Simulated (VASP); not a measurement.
# Tl2S: band edges, masses and strain

Aim: the gap of Tl2S, the masses at its band edges and their response to strain. The cell is generated by rule, not measured, and may not be a known phase.

Program: VASP 6.6.1. Level of theory: PBEsol; plane waves and PAW (S, Tl_d), in the first sound run; inputs show where later runs differ. Results are calculated unless marked as measured.

The structure was built from a prototype and need not be the compound's stable phase.

### Step 1. Set-up

It takes space group Fm-3m (No. 225, cubic). Conventional cell: a = 6.018 Å, b = 6.018 Å, c = 6.018 Å, α = 90.00°, β = 90.00°, γ = 90.00°. S has 8 Tl at 2.61 Å nearest. Nearest to Tl lie 4 S at 2.61 Å. Farther neighbours and most contacts between anions are not listed.

As a file:

```xyz
3
Lattice="0.0000 3.0090 3.0090 3.0090 0.0000 3.0090 3.0090 3.0090 0.0000" Properties=species:S:1:pos:R:3 pbc="T T T"
S     0.0000    0.0000    0.0000
Tl    1.5045    1.5045    1.5045
Tl    4.5135    4.5135    4.5135
```

### Step 2. Relaxation of the atoms

The cell is kept as given; the atoms are relaxed first, so that no residual force shifts the band edges.

File INCAR:

```
SYSTEM = Tl2S
PREC = Accurate
ENCUT = 400
EDIFF = 1E-06
NELM = 100
ISMEAR = 0
SIGMA = 0.02
LREAL = .FALSE.
ALGO = Normal
GGA = PS
NBANDS = 22
LORBIT = 11
LWAVE = .FALSE.
LCHARG = .FALSE.
KPAR = 4
IBRION = 2
NSW = 40
ISIF = 2
EDIFFG = -0.005
```

File POSCAR:

```
Tl2S
1.0
    0.0000000000      3.0090300000      3.0090300000
    3.0090300000      0.0000000000      3.0090300000
    3.0090300000      3.0090300000      0.0000000000
S Tl
1 2
Direct
    0.0000000000      0.0000000000      0.0000000000
    0.2500000000      0.2500000000      0.2500000000
    0.7500000000      0.7500000000      0.7500000000
```

File KPOINTS:

```
Automatic mesh
0
Gamma
8 8 8
0 0 0
```

Potentials, in the order of the species: S and Tl_d (PBE family, release 64).

On the command line:

```
$ mpirun -np 4 vasp_std
```

Output:

```text
[banner, memory and clock lines left out]
running    4 mpi-ranks, on    1 nodes
 distrk:  each k-point on    1 cores,    4 groups
 distr:  one band on    1 cores,    1 groups

 POSCAR found type information on POSCAR S Tl
 POSCAR found :  2 types and       3 ions
|                                                                             |
|               ----> ADVICE to this user running VASP <----                  |
|                                                                             |
|     You enforced a specific xc type in the INCAR file but a different       |
|     [... a line on the potential file left out ...]
|     I HOPE YOU KNOW WHAT YOU ARE DOING!                                     |
|                                                                             |

 LDA part: xc-table for (Slater+PW92), standard interpolation
 POSCAR, INCAR and KPOINTS ok, starting setup
 FFT: planning ... GRIDC
 FFT: planning ... GRID_SOFT
 FFT: planning ... GRID
 WAVECAR not read
 entering main loop
       N       E                     dE             d eps       ncg     rms          rms(c)
DAV:   1     0.150785603343E+03    0.15079E+03   -0.14815E+04  1284   0.115E+03
DAV:   2    -0.244785981998E+01   -0.15323E+03   -0.14700E+03  1480   0.275E+02
DAV:   3    -0.684756908753E+01   -0.43997E+01   -0.43311E+01  1516   0.405E+01
DAV:   4    -0.688494592032E+01   -0.37377E-01   -0.37365E-01  1428   0.420E+00
DAV:   5    -0.688546499784E+01   -0.51908E-03   -0.51889E-03  1522   0.475E-01    0.233E+01
DAV:   6    -0.646920040098E+01    0.41626E+00   -0.66031E-01  1420   0.774E+00    0.146E+01
DAV:   7    -0.645769539552E+01    0.11505E-01   -0.24990E-01  1498   0.345E+00    0.258E+00
DAV:   8    -0.644933271236E+01    0.83627E-02   -0.36323E-02  1426   0.161E+00    0.729E-01
DAV:   9    -0.644910253931E+01    0.23017E-03   -0.41530E-03  1402   0.419E-01    0.531E-02
DAV:  10    -0.644911911729E+01   -0.16578E-04   -0.22149E-04  1560   0.883E-02    0.392E-02
DAV:  11    -0.644911999385E+01   -0.87656E-06   -0.22138E-05  1466   0.381E-02    0.143E-02
DAV:  12    -0.644911963326E+01    0.36059E-06   -0.27183E-06  1402   0.133E-02
   1 F= -.64491196E+01 E0= -.64489853E+01  d E =-.644912E+01
 curvature:   0.00 expect dE= 0.000E+00 dE for cont linesearch  0.000E+00
 trial: gam= 0.00000 g(F)=  0.105E-46 g(S)=  0.000E+00 ort = 0.000E+00 (trialstep = 0.100E+01)
 search vector abs. value=  0.100E-09
 reached required accuracy - stopping structural energy minimisation
```

It took 4.2 s on 4 MPI ranks of Intel Xeon 6975P-C (Granite Rapids), shared host; peak memory 0.61 GiB; 14 s of CPU time.

The logs omit lines about the potential files and the build; timing stands in the text.

From OUTCAR (step 2):

```text
ion  position               nearest neighbor table
   1  0.000  0.000  0.000-   3 2.61   3 2.61   2 2.61   3 2.61   2 2.61   2 2.61   3 2.61   2 2.61

  LATTYP: Found a face centered cubic cell.
 ALAT       =     6.0180600000

 Subroutine GETGRP returns: Found 48 space group operations
 (whereof 48 operations were pure point group operations)

The static configuration has the point symmetry O_h .

 Found     29 irreducible k-points:

   k-points           NKPTS =     29   k-points in BZ     NKDIM =     29   number of bands    NBANDS=     22

   dimension x,y,z NGX =    28 NGY =   28 NGZ =   28
   dimension x,y,z NGXF=    56 NGYF=   56 NGZF=   56

   ENCUT  =  400.0 eV  29.40 Ry    5.42 a.u.   6.94  6.94  6.94*2*pi/ulx,y,z

   NELECT =      32.0000    total number of electrons

 k-points in reciprocal lattice and weights: Automatic mesh
   0.00000000  0.00000000  0.00000000       0.002
   0.12500000  0.00000000  0.00000000       0.016
   0.25000000  0.00000000  0.00000000       0.016
   0.37500000  0.00000000  0.00000000       0.016
   0.50000000  0.00000000  0.00000000       0.008
   0.12500000  0.12500000  0.00000000       0.012
   0.25000000  0.12500000  0.00000000       0.047
   0.37500000  0.12500000  0.00000000       0.047
   0.50000000  0.12500000  0.00000000       0.047
[...]
-0.37500000  0.50000000  0.12500000       0.023
  -0.25000000  0.50000000  0.25000000       0.012

 average (electrostatic) potential at core
       1 -82.1452       2 -79.0470       3 -79.0470

 E-fermi :  11.1038

 k-point     1 :       0.0000    0.0000    0.0000
  band No.  band energies     occupation
    ...
     15       7.5438      2.00000
     16      10.6211      2.00000
     17      10.6788      2.00000
     18      10.6788      2.00000
     19      10.6788      2.00000
     20      17.5264      0.00000
     21      17.5264      0.00000
     22      17.5264      0.00000

 k-point     2 :       0.1250    0.0000    0.0000
  band No.  band energies     occupation
    ...
     14       7.3381      2.00000
     15       7.3381      2.00000
     16       9.3075      2.00000
     17      11.0657      1.99292
     18      11.0657      1.99292
     19      13.0547      0.00000
     20      16.7295      0.00000
     21      16.7295      0.00000
     22      16.9115      0.00000

 k-point     3 :       0.2500    0.0000    0.0000
  band No.  band energies     occupation
    ...
     12       3.1478      2.00000
     13       6.0413      2.00000
     14       6.9731      2.00000
     15       6.9731      2.00000
     16      10.1037      2.00000
     17      11.7845      0.00000
     18      11.7845      0.00000
     19      14.1384      0.00000
     20      16.2448      0.00000
     21      16.2448      0.00000
    ...

  Total       17.8818970     17.8818970     17.8818970      0.0000000      0.0000000      0.0000000
  in kB      525.7927859    525.7927859    525.7927859      0.0000000      0.0000000      0.0000000
  external PRESSURE =     525.7927859 kB  Pullay stress =       0.0000000 kB

  energy-cutoff  :      400.00
  volume of cell :       54.49
      direct lattice vectors                 reciprocal lattice vectors
     0.000000000  3.009030000  3.009030000    -0.166166505  0.166166505  0.166166505
     3.009030000  0.000000000  3.009030000     0.166166505 -0.166166505  0.166166505
     3.009030000  3.009030000  0.000000000     0.166166505  0.166166505 -0.166166505

 POSITION                                       TOTAL-FORCE (eV/Angst)
 -----------------------------------------------------------------------------------
      0.00000      0.00000      0.00000        -0.000000     -0.000000     -0.000000
      1.50452      1.50452      1.50452         0.000000     -0.000000      0.000000
      4.51355      4.51355      4.51355        -0.000000      0.000000     -0.000000
 -----------------------------------------------------------------------------------
    total drift:                                0.000000      0.000000      0.000000

  FREE ENERGIE OF THE ION-ELECTRON SYSTEM (eV)
  ---------------------------------------------------
  free  energy   TOTEN  =        -6.4491196333 eV

  energy  without entropy=       -6.4488509352  energy(sigma->0) =       -6.44898528

 reached required accuracy - stopping structural energy minimisation

 total charge
# of ion       s       p       d       tot
------------------------------------------
    1        1.434   2.300   0.000   3.734
    2        1.233   0.608   9.702  11.542
    3        1.233   0.608   9.702  11.542
--------------------------------------------------
tot          3.901   3.515  19.403  26.819

[... 3 further parts left out ...]
```

CONTCAR:

```
Tl2S
   1.00000000000000
     0.0000000000000000    3.0090300000000001    3.0090300000000001
     3.0090300000000001    0.0000000000000000    3.0090300000000001
     3.0090300000000001    3.0090300000000001    0.0000000000000000
  S               Tl
     1     2
Direct
     0.0000000000000000    0.0000000000000000    0.0000000000000000
     0.2500000000000000    0.2500000000000000    0.2500000000000000
     0.7500000000000000    0.7500000000000000    0.7500000000000000
```

The PAW data sets were made with PBE, which is usual practice but a small mismatch for other functionals. The run keeps the 48 symmetry operations of its start, so it cannot find a distortion of lower symmetry.

The forces vanish from the start, and no atom moves.

This step gave:

- SCF cycles: 12
- electrons: 32
- bands: 22
- irreducible k-points: 29
- symmetry operations: 48
- free energy (TOTEN): -6.449 eV
- energy at zero smearing: -6.449 eV
- Fermi energy: 11.10 eV
- pressure: 52.58 GPa
- metallic: yes

### Step 3. Bands on a dense mesh

A dense even mesh and a path are solved together, since either alone can miss a band edge.

INCAR, as its differences from that of step 2:

```diff
@@ -10,3 +10,3 @@
 GGA = PS
-NBANDS = 22
+NBANDS = 29
 LORBIT = 11
@@ -15,5 +15,2 @@
 KPAR = 4
-IBRION = 2
-NSW = 40
 ISIF = 2
-EDIFFG = -0.005
```

POSCAR is that of step 2.

File KPOINTS:

```
Automatic mesh
0
Gamma
12 12 12
0 0 0
```

File KPOINTS_OPT:

```
Line mode
24
Line-mode
Reciprocal
  0.00000000   0.00000000   0.00000000 GAMMA
  0.50000000   0.00000000   0.50000000 X

  0.50000000   0.00000000   0.50000000 X
  0.50000000   0.25000000   0.75000000 W

  0.50000000   0.25000000   0.75000000 W
  0.37500000   0.37500000   0.75000000 K

  0.37500000   0.37500000   0.75000000 K
  0.00000000   0.00000000   0.00000000 GAMMA

  0.00000000   0.00000000   0.00000000 GAMMA
  0.50000000   0.50000000   0.50000000 L

  0.50000000   0.50000000   0.50000000 L
  0.62500000   0.25000000   0.62500000 U

  0.62500000   0.25000000   0.62500000 U
  0.50000000   0.25000000   0.75000000 W

  0.50000000   0.25000000   0.75000000 W
  0.50000000   0.50000000   0.50000000 L

  0.50000000   0.50000000   0.50000000 L
  0.37500000   0.37500000   0.75000000 K

  0.62500000   0.25000000   0.62500000 U
  0.50000000   0.00000000   0.50000000 X
```

On the command line:

```
$ mpirun -np 4 vasp_std
```

Output:

```text
[banner, memory and clock lines left out]
running    4 mpi-ranks, on    1 nodes
 distrk:  each k-point on    1 cores,    4 groups
 distr:  one band on    1 cores,    1 groups

 POSCAR found type information on POSCAR S Tl
 POSCAR found :  2 types and       3 ions
 [... a notice as in an earlier step ...]

 LDA part: xc-table for (Slater+PW92), standard interpolation
 POSCAR, INCAR and KPOINTS ok, starting setup
 FFT: planning ... GRIDC
 FFT: planning ... GRID_SOFT
 FFT: planning ... GRID
 WAVECAR not read
 entering main loop
       N       E                     dE             d eps       ncg     rms          rms(c)
DAV:   1     0.165854889906E+03    0.16585E+03   -0.13927E+04  4200   0.864E+02
DAV:   2    -0.177799985516E+01   -0.16763E+03   -0.15934E+03  4850   0.246E+02
DAV:   3    -0.686805773295E+01   -0.50901E+01   -0.50295E+01  4932   0.378E+01
DAV:   4    -0.689987221026E+01   -0.31814E-01   -0.31807E-01  4767   0.339E+00
DAV:   5    -0.690022552943E+01   -0.35332E-03   -0.35331E-03  4864   0.353E-01    0.234E+01
DAV:   6    -0.647627493283E+01    0.42395E+00   -0.33127E-01  4657   0.597E+00    0.145E+01
DAV:   7    -0.646316403170E+01    0.13111E-01   -0.19526E-01  4888   0.261E+00    0.301E+00
DAV:   8    -0.645625649798E+01    0.69075E-02   -0.18678E-02  4601   0.109E+00    0.576E-01
DAV:   9    -0.645612417997E+01    0.13232E-03   -0.25518E-03  4711   0.252E-01    0.612E-02
DAV:  10    -0.645612435576E+01   -0.17579E-06   -0.11232E-04  5131   0.586E-02    0.455E-02
DAV:  11    -0.645612240168E+01    0.19541E-05   -0.93019E-06  4786   0.216E-02    0.136E-02
DAV:  12    -0.645612269069E+01   -0.28902E-06   -0.10777E-06  4101   0.503E-03
   1 F= -.64561227E+01 E0= -.64560743E+01  d E =-.968484E-04
 Start KPOINTS_OPT (optional k-point list driver)
k-point batch [1-72\240]
       N       E                     dE             ncg
DAV:   1     0.140052810079E+05   -0.45043E+05     4184
DAV:   2     0.186465031480E+04   -0.12141E+05     4838
DAV:   3     0.148750971778E+04   -0.37714E+03     4934
DAV:   4     0.148497372318E+04   -0.25360E+01     4803
DAV:   5     0.148494319569E+04   -0.30527E-01     4903
DAV:   6     0.148494264043E+04   -0.55526E-03     4935
DAV:   7     0.148494262887E+04   -0.11559E-04     4549
DAV:   8     0.148494262839E+04   -0.47894E-06     3164
[...]
k-point batch [217-240\240]
       N       E                     dE             ncg
DAV:   1     0.480318570789E+05   -0.18588E+05     1408
DAV:   2     0.440559851788E+05   -0.39759E+04     1633
DAV:   3     0.439391389289E+05   -0.11685E+03     1650
DAV:   4     0.439383585406E+05   -0.78039E+00     1677
DAV:   5     0.439383486480E+05   -0.98926E-02     1621
DAV:   6     0.439383484630E+05   -0.18501E-03     1705
DAV:   7     0.439383484590E+05   -0.39798E-05     1635
DAV:   8     0.439383484589E+05   -0.12400E-06     1069
```

Wall time 23 s (4 MPI ranks); peak memory 0.91 GiB.

Parts of OUTCAR (step 3):

```text
The static configuration has the point symmetry O_h .

 Found     72 irreducible k-points:

   k-points           NKPTS =     72   k-points in BZ     NKDIM =     72   number of bands    NBANDS=     29

   NELECT =      32.0000    total number of electrons

 E-fermi :  11.2956

 k-point     1 :       0.0000    0.0000    0.0000
  band No.  band energies     occupation
    ...
     15       7.5444      2.00000
     16      10.6142      2.00000
     17      10.6745      2.00000
     18      10.6745      2.00000
     19      10.6745      2.00000
     20      17.5240      0.00000
     21      17.5240      0.00000
     22      17.5240      0.00000
     23      18.6466      0.00000
     24      18.6466      0.00000
    ...

 k-point     2 :       0.0833    0.0000    0.0000
  band No.  band energies     occupation
    ...
     14       7.4443      2.00000
     15       7.4443      2.00000
     16       9.4722      2.00000
     17      10.8589      2.00000
     18      10.8589      2.00000
     19      12.2680      0.00000
     20      17.0421      0.00000
     21      17.0421      0.00000
     22      17.1089      0.00000
     23      19.2849      0.00000
    ...

  Total       17.8541993     17.8541993     17.8541993      0.0000000      0.0000000      0.0000000
  in kB      524.9783709    524.9783709    524.9783709      0.0000000      0.0000000      0.0000000
  external PRESSURE =     524.9783709 kB  Pullay stress =       0.0000000 kB

 POSITION                                       TOTAL-FORCE (eV/Angst)
 -----------------------------------------------------------------------------------
      0.00000      0.00000      0.00000         0.000000     -0.000000      0.000000
      1.50452      1.50452      1.50452        -0.000000     -0.000000     -0.000000
      4.51355      4.51355      4.51355         0.000000      0.000000      0.000000
 -----------------------------------------------------------------------------------
    total drift:                                0.000000      0.000000      0.000000

  FREE ENERGIE OF THE ION-ELECTRON SYSTEM (eV)
  ---------------------------------------------------
  free  energy   TOTEN  =        -6.4561226907 eV

  energy  without entropy=       -6.4560258423  energy(sigma->0) =       -6.45607427

 total charge
# of ion       s       p       d       tot
------------------------------------------
    1        1.436   2.301   0.000   3.737
    2        1.230   0.607   9.703  11.539
    3        1.230   0.607   9.703  11.539
--------------------------------------------------
tot          3.896   3.514  19.406  26.816

[... 6 parts as in an earlier step ...]

[... 6 further parts left out ...]
```

Numbers from this step:

```yaml
bands: 29
irreducible_k_points: 72
free_energy_toten: -6.456 eV
fermi_energy: 11.30 eV
pressure: 52.50 GPa
```

Electronic bands along the path, in eV, zero at the Fermi level; # counts the bands kept:

```
          point     #2     #3     #4     #5     #6     #7     #8    #9
              Γ  -3.75  -3.75  -3.75  -0.68  -0.62  -0.62  -0.62  6.23
0.48 of the way  -5.36  -5.36  -4.01  -2.54   1.25   1.25   2.02  5.84
              X  -6.80  -6.80  -4.91  -2.23   1.30   4.48   4.48  6.43
0.48 of the way  -7.82  -7.12  -3.43  -1.47   0.71   2.93   4.70  6.18
              W  -8.84  -7.45  -1.08  -1.08   0.29   0.74   5.37  5.37
0.48 of the way  -8.80  -6.91  -2.48  -0.17  -0.07   1.69   4.60  5.43
              K  -8.93  -6.15  -3.53  -0.19   0.27   2.84   3.49  5.34
0.48 of the way  -7.03  -4.45  -3.28  -1.82   0.42   1.58   3.43  5.11
              Γ  -3.75  -3.75  -3.75  -0.68  -0.62  -0.62  -0.62  6.23
0.52 of the way  -5.33  -4.35  -4.35  -1.08   0.54   0.54   2.84  4.95
              L  -5.92  -4.68  -4.68   0.93   0.93   1.06   2.60  6.54
0.52 of the way  -7.57  -5.34  -3.43  -0.59   1.15   2.02   3.55  5.66
              U  -8.93  -6.15  -3.53  -0.19   0.27   2.84   3.49  5.34
0.48 of the way  -8.82  -6.82  -2.61  -0.11  -0.09   1.80   4.50  5.42
              W  -8.84  -7.45  -1.08  -1.08   0.29   0.74   5.37  5.37
0.48 of the way  -7.79  -5.81  -2.84  -0.90   1.11   2.07   3.45  5.34
              L  -5.92  -4.68  -4.68   0.93   0.93   1.06   2.60  6.54
0.52 of the way  -7.57  -5.34  -3.43  -0.59   1.15   2.02   3.55  5.66
              K  -8.93  -6.15  -3.53  -0.19   0.27   2.84   3.49  5.34
      jump to U  -8.93  -6.15  -3.53  -0.19   0.27   2.84   3.49  5.34
0.48 of the way  -7.80  -6.60  -4.12  -1.68   0.97   3.85   4.05  6.21
              X  -6.80  -6.80  -4.91  -2.23   1.30   4.48   4.48  6.43
```

Of the projections kept (S, Tl), the largest for each band there; the rest of the weight can lie on other orbitals:

```
point       #2      #3       #4       #5       #6       #7       #8       #9
    Γ   S 0.71  S 0.71   S 0.71  Tl 1.00  Tl 1.00  Tl 1.00  Tl 1.00  Tl 0.99
    X   S 0.55  S 0.55  Tl 1.00  Tl 0.77   S 0.67  Tl 0.51  Tl 0.51        -
    W  Tl 0.81  S 0.52  Tl 0.60  Tl 0.60  Tl 0.77   S 0.53  Tl 0.65  Tl 0.65
    K  Tl 0.69  S 0.55  Tl 0.84  Tl 0.63   S 0.56  Tl 0.63  Tl 0.59  Tl 1.00
    Γ   S 0.71  S 0.71   S 0.71  Tl 1.00  Tl 1.00  Tl 1.00  Tl 1.00  Tl 0.99
    L  Tl 0.77  S 0.62   S 0.62  Tl 1.00  Tl 1.00   S 0.57  Tl 0.86  Tl 0.86
```

At 52.5 GPa the cell is away from the equilibrium volume of this level: left free, it would expand.

[end of part 1 of 3]

[Lines on the potential files, build, host, timing and source positions are cut from VASP's logs without a mark.]

[Logs are printed without paths, hosts, clocks, repeated set-up lines and the standing remarks that a program may print on its own settings, such as how far it seeks lower states.]

[Hosts, paths, dates, database ids (printed as entryN), source tags and the programs' standing remarks are cut or masked in the printed files.]

[In band tables of VASP the shares of atoms and orbitals are scaled to a sum of 1 inside the atoms' spheres.]
